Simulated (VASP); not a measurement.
Computed with PBE GGA, VASP's PBE PAW potentials (set 64) (plane waves; VASP).

VASP input:

File POSCAR:
```
FeO
1
    4.4166000000     2.2083000000     2.2083000000
    2.2083000000     4.4166000000     2.2083000000
    2.2083000000     2.2083000000     4.4166000000
Fe O
2 2
Direct
  0.0000000000   0.0000000000   0.0000000000
  0.5000000000   0.5000000000   0.5000000000
  0.2500000000   0.2500000000   0.2500000000
  0.7500000000   0.7500000000   0.7500000000
```

### KPOINTS
```
Automatic mesh
0
Gamma
6 6 6
0 0 0
```

**INCAR**
```
LASPH = .TRUE.   # aspherical one-centre terms
LREAL = .FALSE.
EDIFF = 1E-6   # SCF stop (eV)
ISIF = 2   # forces and stress, cell fixed
ENCUT = 520
ALGO = Normal
ISPIN = 2   # spin-polarised
GGA = PE
NELM = 100
LWAVE = .FALSE.
PREC = Accurate
LMAXMIX = 4
MAGMOM = 4.0 -4.0 0.0 0.0
LORBIT = 10
SIGMA = 0.05   # width (eV)
SYSTEM = FeO
ISMEAR = 0   # Gaussian
LCHARG = .FALSE.
```

POTCAR, in this order: Fe O (PBE.64 set). Program: vasp_std.

Output

OSZICAR:
```
       N       E                     dE             d eps       ncg     rms          rms(c)
DAV:   1     0.257657417633E+03    0.25766E+03   -0.13920E+04  2328   0.185E+03
DAV:   2     0.102698651798E+02   -0.24739E+03   -0.23934E+03  2320   0.400E+02
DAV:   3    -0.334069855476E+02   -0.43677E+02   -0.41952E+02  3696   0.170E+02
DAV:   4    -0.355172258036E+02   -0.21102E+01   -0.19875E+01  3162   0.342E+01
DAV:   5    -0.355671113543E+02   -0.49886E-01   -0.49405E-01  3278   0.473E+00    0.207E+01
DAV:   6    -0.317885533614E+02    0.37786E+01   -0.87671E+01  3634   0.115E+02    0.279E+01
DAV:   7    -0.295719076244E+02    0.22166E+01   -0.17522E+01  3962   0.853E+01    0.115E+01
DAV:   8    -0.297146689670E+02   -0.14276E+00   -0.17779E+00  2432   0.118E+01    0.722E+00
DAV:   9    -0.296759696028E+02    0.38699E-01   -0.53714E-01  4098   0.130E+01    0.192E+00
DAV:  10    -0.296727549465E+02    0.32147E-02   -0.15359E-01  3254   0.889E+00    0.498E-01
DAV:  11    -0.296730391984E+02   -0.28425E-03   -0.39805E-02  3592   0.231E+00    0.165E-01
DAV:  12    -0.296731736041E+02   -0.13441E-03   -0.12382E-03  2592   0.380E-01    0.950E-02
DAV:  13    -0.296732556723E+02   -0.82068E-04   -0.38149E-04  3190   0.243E-01    0.729E-02
DAV:  14    -0.296732568054E+02   -0.11331E-05   -0.10782E-04  3678   0.142E-01    0.379E-02
DAV:  15    -0.296732669193E+02   -0.10114E-04   -0.59458E-05  3452   0.883E-02    0.232E-02
DAV:  16    -0.296732670023E+02   -0.82956E-07   -0.78354E-06  2750   0.578E-02
   1 F= -.29673267E+02 E0= -.29671021E+02  d E =-.449267E-02  mag=    -0.0000
```

File OUTCAR:
```
------------------------ aborting loop because EDIFF is reached ----------------------------------------
  FORCE on cell =-STRESS in cart. coord.  units (eV):
  Direction    XX          YY          ZZ          XY          YZ          ZX
  --------------------------------------------------------------------------------------
  Total       -3.3474853     -3.3474853     -3.3474853      0.7801508      0.7801508      0.7801508
  in kB     -124.5073663   -124.5073663   -124.5073663     29.0171631     29.0171631     29.0171631
  external PRESSURE =    -124.5073663 kB  Pullay stress =       0.0000000 kB
  volume of cell :       43.08
      direct lattice vectors                 reciprocal lattice vectors
     4.416600000  2.208300000  2.208300000     0.339627768 -0.113209256 -0.113209256
     2.208300000  4.416600000  2.208300000    -0.113209256  0.339627768 -0.113209256
     2.208300000  2.208300000  4.416600000    -0.113209256 -0.113209256  0.339627768
 POSITION                                       TOTAL-FORCE (eV/Angst)
 -----------------------------------------------------------------------------------
      0.00000      0.00000      0.00000        -0.000000      0.000000     -0.000000
      4.41660      4.41660      4.41660        -0.000000      0.000000     -0.000000
      2.20830      2.20830      2.20830         0.000000     -0.000000      0.000000
      6.62490      6.62490      6.62490        -0.000000      0.000000     -0.000000
 -----------------------------------------------------------------------------------
    total drift:                                0.000000     -0.000000     -0.000000
  FREE ENERGIE OF THE ION-ELECTRON SYSTEM (eV)
  ---------------------------------------------------
  free  energy   TOTEN  =       -29.6732670023 eV

  energy  without entropy=      -29.6687743289  energy(sigma->0) =      -29.67102067

 total charge

# of ion       s       p       d       tot
------------------------------------------
    1        0.265   0.308   6.071   6.644
    2        0.265   0.308   6.071   6.644
    3        1.561   3.388   0.000   4.949
    4        1.561   3.388   0.000   4.949
--------------------------------------------------
tot          3.651   7.392  12.142  23.186

 magnetization (x)

# of ion       s       p       d       tot
------------------------------------------
    1        0.006   0.005   3.467   3.478
    2       -0.006  -0.005  -3.467  -3.478
    3        0.000   0.000   0.000   0.000
    4        0.000   0.000   0.000   0.000
--------------------------------------------------
tot          0.000   0.000   0.000   0.000
```
(Selected blocks of OUTCAR.)

File OUTCAR:
```
 val. band max:        5.3677609833   @ k =  -0.3333   0.5000   0.3333

 cond. band min:       5.4492757203   @ k =  -0.1667   0.1667   0.0000


 Fermi energy:         5.4260894762

 spin component 1

 k-point     1 :       0.0000    0.0000    0.0000
  band No.  band energies     occupation
      1     -14.5351      1.00000
      2     -13.5401      1.00000
      3      -2.4082      1.00000
      4      -0.2243      1.00000
      5      -0.2243      1.00000
      6       2.0632      1.00000
      7       2.0677      1.00000
      8       2.0677      1.00000
      9       2.1744      1.00000
     10       2.2347      1.00000
     11       2.2347      1.00000
     12       3.2868      1.00000
     13       3.2869      1.00000
     14       5.3084      0.99956
     15       5.3086      0.99955
     16       5.5148      0.00603
     17       5.7148      0.00000
     18       7.1902      0.00000

 k-point     2 :       0.1667    0.0000    0.0000
  band No.  band energies     occupation
      1     -14.3293      1.00000
      2     -13.5155      1.00000
      3      -1.9995      1.00000
      4      -0.3715      1.00000
      5      -0.1487      1.00000
      6       0.3877      1.00000
      7       1.3706      1.00000
      8       1.3760      1.00000
      9       2.1473      1.00000
     10       2.5788      1.00000
     11       2.6617      1.00000
     12       3.4569      1.00000
     13       3.6695      1.00000
     14       5.2100      1.00000
     15       5.4752      0.08260
     16       5.7346      0.00000
     17       6.5628      0.00000
     18       7.1193      0.00000

 k-point     3 :       0.3333    0.0000    0.0000
  band No.  band energies     occupation
      1     -13.8765      1.00000
      2     -13.4685      1.00000
      3      -1.2497      1.00000
      4      -1.1642      1.00000
      5      -0.7012      1.00000
      6      -0.0501      1.00000
      7       0.4328      1.00000
...
```

The compound is FeO in the rock salt, AFM-II order structure. The cell was not relaxed at this level. The k-mesh is coarse (spacing up to 0.39 per Å, 2π included), so the numbers may not be converged in it.
